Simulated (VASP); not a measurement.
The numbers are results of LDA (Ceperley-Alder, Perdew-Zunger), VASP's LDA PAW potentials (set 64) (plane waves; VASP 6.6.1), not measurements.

A VASP calculation is set up with these files.

### INCAR
```
SYSTEM  =  HfCo
PREC  =  Accurate; ENCUT  =  300; LREAL  =  .FALSE.
LASPH  =  .TRUE.
EDIFF  =  1E-6; NELM  =  100; ALGO  =  Normal
LMAXMIX  =  6
ISMEAR  =  0; SIGMA  =  0.136
ISPIN  =  2
ISIF  =  2
LWAVE  =  .FALSE.; LCHARG  =  .FALSE.; LORBIT  =  11
```

File KPOINTS:
```
Automatic mesh
0
Gamma
6 6 6
0 0 0
```

POSCAR:
```
HfCo
1
    3.1631500000     0.0000000000     0.0000000000
    0.0000000000     3.1631500000     0.0000000000
    0.0000000000     0.0000000000     3.1631500000
Hf Co
1 1
Direct
  0.0153350000  -0.0093670000   0.0126990000
  0.4846650000   0.5093670000   0.4873010000
```

POTCAR, in this order: Hf_pv Co (LDA.64 set). Program: vasp_std. The INCAR's line for the spin-polarised start is left out here.

Output of the run:

### OUTCAR
```
 ion  position               nearest neighbor table
   1  0.015  0.991  0.013-   2 2.60   2 2.67   2 2.70   2 2.72   2 2.77   2 2.79   2 2.81   2 2.88
  LATTYP: Found a simple cubic cell.
 ALAT       =     3.1631500000
 Subroutine PRICEL returns:
 Original cell was already a primitive cell.
 Subroutine GETGRP returns: Found  1 space group operations
The static configuration has the point symmetry C_1 .
The dynamic configuration has the point symmetry C_1 .
The overall configuration has the point symmetry C_1 .
 Subroutine INISYM returns: Found  1 space group operations
 Subroutine IBZKPT returns following result:
 Found    112 irreducible k-points:

 Following reciprocal coordinates:
            Coordinates               Weight
  0.000000  0.000000  0.000000      1.000000
  0.166667  0.000000  0.000000      2.000000
  0.000000  0.166667  0.000000      2.000000
  0.000000  0.000000  0.166667      2.000000
  0.333333  0.000000  0.000000      2.000000
  0.000000  0.333333  0.000000      2.000000
  0.000000  0.000000  0.333333      2.000000
  0.500000  0.000000  0.000000      1.000000
  0.000000  0.500000  0.000000      1.000000
...
```

**OSZICAR**
```
       N       E                     dE             d eps       ncg     rms          rms(c)
DAV:   1     0.511499531204E+02    0.51150E+02   -0.67495E+03  6744   0.874E+02
DAV:   2    -0.186981937894E+02   -0.69848E+02   -0.66065E+02  7966   0.227E+02
DAV:   3    -0.207867116503E+02   -0.20885E+01   -0.20554E+01  8289   0.371E+01
DAV:   4    -0.208197351734E+02   -0.33024E-01   -0.33008E-01  7895   0.509E+00
DAV:   5    -0.208207132296E+02   -0.97806E-03   -0.97800E-03  8358   0.829E-01    0.682E+01
DAV:   6    -0.278705455703E+02   -0.70498E+01   -0.36509E+01  7062   0.969E+01    0.268E+01
DAV:   7    -0.231040379961E+02    0.47665E+01   -0.40207E+01  8057   0.935E+01    0.499E+01
DAV:   8    -0.203026841886E+02    0.28014E+01   -0.19743E+01  7998   0.547E+01    0.997E+00
DAV:   9    -0.197846621303E+02    0.51802E+00   -0.70685E-01  8582   0.120E+01    0.579E+00
DAV:  10    -0.197158715717E+02    0.68791E-01   -0.68433E-02  8505   0.181E+00    0.490E+00
DAV:  11    -0.196219008538E+02    0.93971E-01   -0.13978E-01  9480   0.336E+00    0.180E+00
DAV:  12    -0.196263610810E+02   -0.44602E-02   -0.32446E-02  9705   0.192E+00    0.987E-01
DAV:  13    -0.196243608637E+02    0.20002E-02   -0.26834E-03  9004   0.467E-01    0.744E-01
DAV:  14    -0.196237071185E+02    0.65375E-03   -0.15483E-03  8085   0.282E-01    0.259E-01
DAV:  15    -0.196236349033E+02    0.72215E-04   -0.87418E-05  8819   0.108E-01    0.125E-01
DAV:  16    -0.196235976496E+02    0.37254E-04   -0.26137E-04  9639   0.200E-01    0.640E-02
DAV:  17    -0.196235821023E+02    0.15547E-04   -0.29985E-05  9101   0.676E-02    0.149E-02
DAV:  18    -0.196235816103E+02    0.49204E-06   -0.12344E-06  4622   0.836E-03
   1 F= -.19623582E+02 E0= -.19618354E+02  d E =-.104547E-01  mag=     0.0000
```

File OUTCAR:
```
------------------------ aborting loop because EDIFF is reached ----------------------------------------
  FORCE on cell =-STRESS in cart. coord.  units (eV):
  Direction    XX          YY          ZZ          XY          YZ          ZX
  --------------------------------------------------------------------------------------
  Total       -2.5848944     -2.5798466     -2.5819731     -0.0301615     -0.0255213      0.0402796
  in kB     -130.8561153   -130.6005807   -130.7082291     -1.5268785     -1.2919772      2.0390878
  external PRESSURE =    -130.7216417 kB  Pullay stress =       0.0000000 kB
  volume of cell :       31.65
      direct lattice vectors                 reciprocal lattice vectors
     3.163150000  0.000000000  0.000000000     0.316140556  0.000000000  0.000000000
     0.000000000  3.163150000  0.000000000     0.000000000  0.316140556  0.000000000
     0.000000000  0.000000000  3.163150000     0.000000000  0.000000000  0.316140556
 POSITION                                       TOTAL-FORCE (eV/Angst)
 -----------------------------------------------------------------------------------
      0.04851      3.13352      0.04017        -0.258237      0.158892     -0.214607
      1.53307      1.61120      1.54141         0.258237     -0.158892      0.214607
 -----------------------------------------------------------------------------------
    total drift:                                0.000353      0.000690     -0.000092
  FREE ENERGIE OF THE ION-ELECTRON SYSTEM (eV)
  ---------------------------------------------------
  free  energy   TOTEN  =       -19.6235816103 eV

  energy  without entropy=      -19.6131269289  energy(sigma->0) =      -19.61835427

 total charge

# of ion       s       p       d       tot
------------------------------------------
    1        0.399   6.501   1.563   8.463
    2        0.515   0.399   7.383   8.298
--------------------------------------------------
tot          0.915   6.900   8.946  16.761

 magnetization (x)

# of ion       s       p       d       tot
------------------------------------------
    1        0.000   0.000   0.000   0.000
    2       -0.000  -0.000   0.000   0.000
--------------------------------------------------
tot          0.000   0.000   0.000   0.000
```
(Selected blocks of OUTCAR.)

**OUTCAR**
```
 val. band max:        6.8333808703   @ k =   0.5000   0.1667   0.5000

 cond. band min:       6.8951093693   @ k =  -0.3333   0.5000   0.3333


 Fermi energy:         6.8886729298

 spin component 1

 k-point     1 :       0.0000    0.0000    0.0000
  band No.  band energies     occupation
      1     -23.4115      1.00000
      2     -23.4083      1.00000
      3     -23.4080      1.00000
      4      -1.1237      1.00000
      5       3.2419      1.00000
      6       3.2616      1.00000
      7       5.5828      1.00000
      8       5.6318      1.00000
      9       5.6323      1.00000
     10       7.9403      0.00000
     11       7.9826      0.00000
     12      12.0555      0.00000
     13      12.0578      0.00000
     14      12.1190      0.00000
     15      14.9119      0.00000

 k-point     2 :       0.1667    0.0000    0.0000
  band No.  band energies     occupation
      1     -23.5319      1.00000
      2     -23.4007      1.00000
      3     -23.3988      1.00000
      4      -0.5485      1.00000
      5       3.4901      1.00000
      6       3.5525      1.00000
      7       5.5766      1.00000
      8       5.6074      1.00000
      9       5.6870      1.00000
     10       7.6802      0.00000
     11       8.0128      0.00000
     12      10.6124      0.00000
     13      10.6260      0.00000
     14      11.9942      0.00000
     15      13.4727      0.00000

 k-point     3 :       0.0000    0.1667    0.0000
  band No.  band energies     occupation
      1     -23.5306      1.00000
      2     -23.4019      1.00000
      3     -23.3990      1.00000
      4      -0.5480      1.00000
      5       3.5044      1.00000
      6       3.5378      1.00000
      7       5.5645      1.00000
      8       5.6072      1.00000
      9       5.6979      1.00000
     10       7.6411      0.00000
     11       8.0474      0.00000
     12      10.6341      0.00000
     13      10.6509      0.00000
...
```

At this cut-off the stress carries a Pulay error, which pulls relaxed volumes low. The run has a spin-polarised start. Unless said otherwise, spin-orbit coupling is left out, though it shifts the bands of the heavy elements here.

The structure comes from a computed database's HfCo entry; how it stands against other phases isn't given here. The cell was not relaxed at this level, atoms are displaced from their ideal sites. The k-mesh is coarse (spacing up to 0.33 per Å, 2π included), so the numbers may not be converged in it.
